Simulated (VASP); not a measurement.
# LuSe (Immm) in VASP: notebook

Runs on LuSe. Level: PBEsol. Tasks: single point.

Everything below comes from runs of VASP 6.6.1. Logs are shortened: lines on timing, memory, paths and dates and some standing lists are left out, and cuts for length are marked.

### Step 1. The cell of the first run

It takes space group Immm (No. 71, orthorhombic). Conventional cell: a = 3.546 Å, b = 4.096 Å, c = 5.552 Å, α = 90.00°, β = 90.00°, γ = 90.00°. Lu (site symmetry mmm) has 6 Se at 2.71 to 2.78 Å and 2 Lu at 3.55 Å within 3.6 Å. Within 3.6 Å of Se (site symmetry mmm) lie 6 Lu at 2.71 to 2.78 Å and 2 Se at 3.55 Å.

### Step 2. Single point, PBEsol

INCAR reads:

```
SYSTEM = LuSe
ALGO = Normal
EDIFF = 1E-6
ENCUT = 520
GGA = PS
ISIF = 2
ISMEAR = 0
LASPH = .True.
LCHARG = .False.
LREAL = .False.
LWAVE = .False.
NBANDS = 22
NELM = 100
PREC = Accurate
SIGMA = 0.15
```

KPOINTS reads:

```
k-points
0
Gamma
  14 14 14
  0 0 0
```

POSCAR reads:

```
LuSe
1.0
   -0.1943043578      2.7016633059      2.7757765395
    2.7016633059     -0.1943043578      2.7757765395
    2.5073589481      2.5073589481      0.0000000000
Lu Se
1 1
Direct
    0.5000000000      0.5000000000      0.5000000000
    0.0000000000      0.0000000000      0.0000000000
```

Potentials or basis: VASP PAW PBE potentials, release 64 (Lu, Se).

Run with:

```bash
$ cat potpaw_PBE.64/Lu/POTCAR potpaw_PBE.64/Se/POTCAR > POTCAR
$ mpirun -np 1 vasp_std > vasp.out
```

OUTCAR:

```text
SYSTEM = LuSe
   EDIFF = 1E-6
   ENCUT = 520
   GGA = PS
   ISIF = 2
   ISMEAR = 0
   LASPH = .True.
   LREAL = .False.
   NELM = 100
   PREC = Accurate

 ion  position               nearest neighbor table
   1  0.500  0.500  0.500-   2 2.71   2 2.71   2 2.71   2 2.71   2 2.78   2 2.78
   2  0.000  0.000  0.000-   1 2.71   1 2.71   1 2.71   1 2.71   1 2.78   1 2.78

  LATTYP: Found a body centered orthorhombic cell.
 ALAT       =     3.5459410301
 B/A-ratio  =     1.1549872689
 C/A-ratio  =     1.5656078406

  Lattice vectors:

 A1 = (   0.1943043578,  -2.7016633059,  -2.7757765395)
 A2 = (  -0.1943043578,   2.7016633059,  -2.7757765395)
 A3 = (   2.7016633059,  -0.1943043578,   2.7757765395)

Analysis of symmetry for initial positions (statically):
=====================================================================
 Subroutine PRICEL returns:
 Original cell was already a primitive cell.

 Routine SETGRP: Setting up the symmetry group for a
 body centered orthorhombic supercell.

 Subroutine GETGRP returns: Found  8 space group operations
 (whereof  8 operations were pure point group operations)
 out of a pool of  8 trial point group operations.

The static configuration has the point symmetry D_2h.

Analysis of symmetry for dynamics (positions and initial velocities):
=====================================================================
 Subroutine PRICEL returns:
 Original cell was already a primitive cell.

 Routine SETGRP: Setting up the symmetry group for a
 body centered orthorhombic supercell.

 Subroutine GETGRP returns: Found  8 space group operations
 (whereof  8 operations were pure point group operations)
 out of a pool of  8 trial point group operations.

The dynamic configuration has the point symmetry D_2h.

 Subroutine INISYM returns: Found  8 space group operations
 (whereof  8 operations are pure point group operations),
 and found     1 'primitive' translations

----------------------------------------------------------------------------------------

                                     Primitive cell

  volume of cell :      40.3111

  direct lattice vectors                    reciprocal lattice vectors
    -0.194304358  2.701663306  2.775776539    -0.172653862  0.172653862  0.180129774
     2.701663306 -0.194304358  2.775776539     0.172653862 -0.172653862  0.180129774
     2.507358948  2.507358948  0.000000000     0.199413012  0.199413012 -0.180129774

  length of vectors
     3.878359730  3.878359730  3.545941030     0.303422885  0.303422885  0.334630892

  position of ions in fractional coordinates (direct lattice)
     0.500000000  0.500000000  0.500000000
     0.000000000  0.000000000  0.000000000

  ion indices of the primitive-cell ions
   primitive index   ion index
                 1           1
                 2           2

----------------------------------------------------------------------------------------

 KPOINTS: k-points

Automatic generation of k-mesh.
 Grid dimensions read from file:
 generate k-points for:   14   14   14

 Generating k-lattice:

  Cartesian coordinates                     Fractional coordinates (reciprocal lattice)
    -0.012332419  0.012332419  0.012866412     0.071428571  0.000000000  0.000000000
     0.012332419 -0.012332419  0.012866412     0.000000000  0.071428571  0.000000000
     0.014243787  0.014243787 -0.012866412    -0.000000000 -0.000000000  0.071428571

  Length of vectors
     0.021673063  0.021673063  0.023902207

  Shift w.r.t. Gamma in fractional coordinates (k-lattice)
     0.000000000  0.000000000  0.000000000

 Subroutine IBZKPT returns following result:
 ===========================================

 Found    428 irreducible k-points:

 Following reciprocal coordinates:
            Coordinates               Weight
  0.000000  0.000000  0.000000      1.000000
  0.071429  0.000000  0.000000      4.000000
  0.142857 -0.000000  0.000000      4.000000
  0.214286 -0.000000  0.000000      4.000000
  0.285714 -0.000000  0.000000      4.000000
  0.357143 -0.000000  0.000000      4.000000
[... 16 lines left out ...]
  0.214286  0.142857  0.000000      4.000000
  0.285714  0.142857  0.000000      4.000000
 [... further k-points ...]
   k-points           NKPTS =    428   k-points in BZ     NKDIM =    428   number of bands    NBANDS=     22
   number of dos      NEDOS =    301   number of ions     NIONS =      2
   total plane-waves  NPLWV =  25200
   dimension x,y,z NGX =    30 NGY =   30 NGZ =   28
   dimension x,y,z NGXF=    60 NGYF=   60 NGZF=   56
   ions per type =               1   1
   NGX,Y,Z   is equivalent  to a cutoff of  12.86, 12.86, 13.13 a.u.
   NGXF,Y,Z  is equivalent  to a cutoff of  25.72, 25.72, 26.25 a.u.
 SYSTEM =  LuSe
   PREC   = accura    normal or accurate (medium, high low for compatibility)
   ISTART =      0    job   : 0-new  1-cont  2-samecut
   ICHARG =      2    charge: 1-file 2-atom 10-const
   ISPIN  =      1    spin polarized calculation?
   LNONCOLLINEAR =      F non collinear calculations
   LSORBIT =      F    spin-orbit coupling
   LASPH  =      T    aspherical Exc in radial PAW
   ENCUT  =  520.0 eV  38.22 Ry    6.18 a.u.   7.21  7.21  6.59*2*pi/ulx,y,z
   NELM   =    100;   NELMIN=  2; NELMDL= -5     # of ELM steps
   EDIFF  = 0.1E-05   stopping-criterion for ELM
   LREAL  =      F    real-space projection
   EDIFFG = 0.1E-04   stopping-criterion for IOM
   NSW    =      0    number of steps for IOM
   IBRION =     -1    ionic relax: 0-MD 1-quasi-New 2-CG
   NFREE  =      0    steps in history (QN), initial steepest desc. (CG)
   ISIF   =      2    stress and relaxation
   ISYM   =      2    0-nonsym 1-usesym 2-fastsym
   POTIM  = 0.5000    time-step for ionic-motion
   TEBEG  =    0.0;   TEEND  =   0.0 temperature during run
   PSTRESS=    0.0 pullay stress
   NELECT =      31.0000    total number of electrons
   NUPDOWN=      -1.0000    fix difference up-down
   EMIN   =  10.00;   EMAX   =-10.00  energy-range for DOS
   EFERMI =   0.00;   METHOD = LEGACY
   ISMEAR =     0;   SIGMA  =   0.15  broadening in eV -4-tet -1-fermi 0-gaus
   EFERMI_NEDOS =   21; number of points for ismear=-14 and -15
   IALGO  =     38    algorithm
   IMIX   =      4    mixing-type and parameters
     AMIX     =   0.40;   BMIX     =  1.00
     AMIX_MAG =   1.60;   BMIX_MAG =  1.00
  volume/ion in A,a.u.               =      20.16       136.02
  Fermi-wavevector in a.u.,A,eV,Ry     =   1.499871  2.834345 30.607831  2.249612
  Thomas-Fermi vector in A             =   2.611445
   LORBIT       =      0    0 simple, 1 ext, 2 COOP (PROOUT), +10 PAW based schemes
   GGA     = PS    functional components
   LHFCALC =     F    Hartree Fock is set to
   AEXX    =    0.0000 exact exchange contribution
   IVDW    =     0    specifies the selected vdW correction
   LEPSILON=     F    determine dielectric tensor
   LRPA    =     F    only Hartree local field effects (RPA)
 non-spin polarized calculation
 Gauss-broadening in eV      SIGMA  =   0.15
  energy-cutoff  :      520.00
  volume of cell :       40.31
 maximum number of plane-waves:      1112
 NGX is ok and might be reduce to    30
   NGX = 15   NGY = 15   NGZ = 13

 number of electron      31.0000003 magnetization

 Free energy of the ion-electron system (eV)
  ---------------------------------------------------
  ext. energy  EPLUGINS =         0.00000000
  ---------------------------------------------------
  free energy    TOTEN  =       -11.91745435 eV

  energy without entropy =      -11.90854831  energy(sigma->0) =      -11.91300133

 E-fermi :   6.1258     XC(G=0): -11.6235

 val. band max:        6.1239428005   @ k =   0.3571  -0.0000   0.1429
 cond. band min:       6.1299461728   @ k =   0.1429  -0.0000   0.0000
 fundamental gap:      0.0060033723
 Fermi energy:         6.1257943841

 k-point     1 :       0.0000    0.0000    0.0000
  band No.  band energies     occupation
      1     -50.9045      2.00000
      2     -21.6441      2.00000
      3     -21.5890      2.00000
      4     -21.5083      2.00000
      5      -9.9198      2.00000
      6       0.0996      2.00000
[... 14 lines left out ...]
     21       7.7270      0.00000
     22      13.0190      0.00000

 k-point     2 :       0.0714    0.0000    0.0000
  band No.  band energies     occupation
      1     -50.9042      2.00000
      2     -21.6523      2.00000
      3     -21.5935      2.00000
      4     -21.5091      2.00000
      5      -9.8600      2.00000
      6       0.0875      2.00000
[... 14 lines left out ...]
     21       7.9435      0.00000
     22      13.2029      0.00000

 k-point     3 :       0.1429   -0.0000    0.0000
  band No.  band energies     occupation
      1     -50.9034      2.00000
      2     -21.6797      2.00000
      3     -21.6011      2.00000
      4     -21.5113      2.00000
      5      -9.6881      2.00000
      6       0.0253      2.00000
[... 14 lines left out ...]
     21       8.6227      0.00000
     22      13.6885      0.00000

 k-point     4 :       0.2143   -0.0000    0.0000
  band No.  band energies     occupation
      1     -50.9023      2.00000
      2     -21.7244      2.00000
      3     -21.6063      2.00000
      4     -21.5144      2.00000
      5      -9.4259      2.00000
      6      -0.1792      2.00000
[... 14 lines left out ...]
     21       9.6175      0.00000
     22      14.0303      0.00000

 k-point     5 :       0.2857   -0.0000    0.0000
  band No.  band energies     occupation
      1     -50.9011      2.00000
      2     -21.7757      2.00000
      3     -21.6094      2.00000
      4     -21.5179      2.00000
      5      -9.1114      2.00000
      6      -0.6931      2.00000
[... 417 lines left out ...]
 k-point    22 :       0.1429    0.1429    0.0000
  band No.  band energies     occupation
      1     -50.9028      2.00000
      2     -21.6608      2.00000
      3     -21.6321      2.00000
      4     -21.5190      2.00000
      5      -9.6436      2.00000
      6       0.0378      2.00000
[... 14 lines left out ...]
     21       9.6506      0.00000
     22      14.1427      0.00000

 k-point    23 :       0.2143    0.1429    0.0000
  band No.  band energies     occupation
      1     -50.9018      2.00000
      2     -21.6901      2.00000
      3     -21.6379      2.00000
      4     -21.5241      2.00000
      5      -9.4784      2.00000
      6      -0.0825      2.00000
[... 14 lines left out ...]
     21      10.7611      0.00000
     22      14.5142      0.00000

 k-point    24 :       0.2857    0.1429    0.0000
  band No.  band energies     occupation
      1     -50.9007      2.00000
      2     -21.7380      2.00000
      3     -21.6359      2.00000
      4     -21.5287      2.00000
      5      -9.2452      2.00000
      6      -0.3894      2.00000
[... 14 lines left out ...]
     21      11.6845      0.00000
     22      13.8995      0.00000

 [... further k-points ...]
[... 5 lines left out ...]
  --------------------------------------------------------------------------------------
  -------------------------------------------------------------------------------------
  Total        2.5264619      2.5264619      0.3288560      0.7492020      0.0000000      0.0000000
  in kB      100.4150051    100.4150051     13.0704833     29.7772648      0.0000000      0.0000000
  external PRESSURE =      71.3001645 kB  Pullay stress =       0.0000000 kB

 VOLUME and BASIS-vectors are now :
 -----------------------------------------------------------------------------
  energy-cutoff  :      520.00
  volume of cell :       40.31
      direct lattice vectors                 reciprocal lattice vectors
    -0.194304358  2.701663306  2.775776539    -0.172653862  0.172653862  0.180129774
     2.701663306 -0.194304358  2.775776539     0.172653862 -0.172653862  0.180129774
     2.507358948  2.507358948  0.000000000     0.199413012  0.199413012 -0.180129774

 POSITION                                       TOTAL-FORCE (eV/Angst)
 -----------------------------------------------------------------------------------
      2.50736      2.50736      2.77578         0.000000      0.000000      0.000000
      0.00000      0.00000      0.00000        -0.000000     -0.000000      0.000000
 -----------------------------------------------------------------------------------
    total drift:                                0.000000     -0.000000      0.000000

  FREE ENERGIE OF THE ION-ELECTRON SYSTEM (eV)
  ---------------------------------------------------
  free  energy   TOTEN  =       -11.9174543543 eV

  energy  without entropy=      -11.9085483138  energy(sigma->0) =      -11.91300133
```

It took 5.5 min on 1 thread of Intel Xeon Platinum 8488C (Sapphire Rapids), shared host; peak memory 0.5 GiB.

What came out:

| Property | Result |
| --- | --- |
| Free energy | -11.9175 eV |
| Pressure | 7.1 GPa |
| Band gap on the k mesh | zero (an odd number of electrons rules out a gap without spin polarisation) |

Stress tensor (GPa, compression positive):
```
10.04  2.98  0.00
 2.98 10.04  0.00
 0.00  0.00  1.31
```

Caveat: the stress differs along the axes, from 1 to 10 GPa; the PAW data sets were made with another functional, which shifts forces and pressure a little; spin-orbit coupling is left out, which moves the levels of the heavy elements.

### Step 3. Single point, PBEsol

This run uses another cell than the first one, of 21.86 Å³/atom.

INCAR reads:

```
SYSTEM = LuSe
ALGO = Normal ; EDIFF = 1E-7
ENCUT = 520 ; GGA = PS
ISIF = 2 ; ISMEAR = 0
LASPH = .TRUE. ; LCHARG = .FALSE.
LREAL = .FALSE. ; LWAVE = .FALSE.
NBANDS = 22 ; NELM = 100
PREC = Accurate ; SIGMA = 0.15
```

KPOINTS reads:

```
k-points
0
G
  14 14 14
  0 0 0
```

POSCAR reads:

```
LuSe
1.0
   -0.1943043578      2.8126943675      2.7757765395
    2.8126943675     -0.1943043578      2.7757765395
    2.6183900097      2.6183900097      0.0000000000
Lu Se
1 1
Direct
    0.5000000000      0.5000000000      0.5000000000
    0.0000000000      0.0000000000      0.0000000000
```

Potentials or basis: VASP PAW PBE potentials, release 64 (Lu, Se).

Run with:

```bash
$ cat potpaw_PBE.64/Lu/POTCAR potpaw_PBE.64/Se/POTCAR > POTCAR
$ mpirun -np 1 vasp_std > vasp.out
```

Run time: 6.1 min. Hardware: 1 thread of Intel Xeon Platinum 8488C (Sapphire Rapids), shared host; peak memory 0.53 GiB.

Results (log left out):

| Property | Result |
| --- | --- |
| Free energy | -11.9988 eV |
| Pressure | -1.2 GPa |
| Band gap on the k mesh | zero (an odd number of electrons rules out a gap without spin polarisation) |

Stress tensor (GPa, compression positive):
```
-1.74  2.22  0.00
 2.22 -1.74  0.00
 0.00  0.00 -0.12
```

Levels at points of the mesh, in eV from the Fermi level:
| k point | band 12 | band 13 | band 14 | band 15 | band 16 | band 17 | band 18 | band 19 |
| --- | --- | --- | --- | --- | --- | --- | --- | --- |
| (0.00, 0.00, 0.00) | -5.97 | -3.16 | -2.87 | -2.38 | -0.83 | -0.67 | 0.62 | 0.81 |
| (0.50, 0.00, 0.00) | -5.98 | -5.97 | -5.02 | -4.30 | 1.50 | 1.95 | 2.95 | 3.14 |
| (0.50, 0.50, 0.00) | -5.98 | -5.91 | -4.51 | -3.33 | -2.34 | 1.22 | 2.23 | 3.84 |
| (0.00, 0.00, 0.50) | -5.98 | -5.97 | -5.50 | -5.04 | 1.43 | 2.30 | 2.56 | 4.03 |
| (0.50, 0.00, 0.50) | -5.97 | -5.91 | -3.91 | -3.89 | -2.27 | 0.88 | 1.90 | 3.78 |

Caveat: the PAW data sets were made with another functional, which shifts forces and pressure a little; spin-orbit coupling is left out, which moves the levels of the heavy elements.
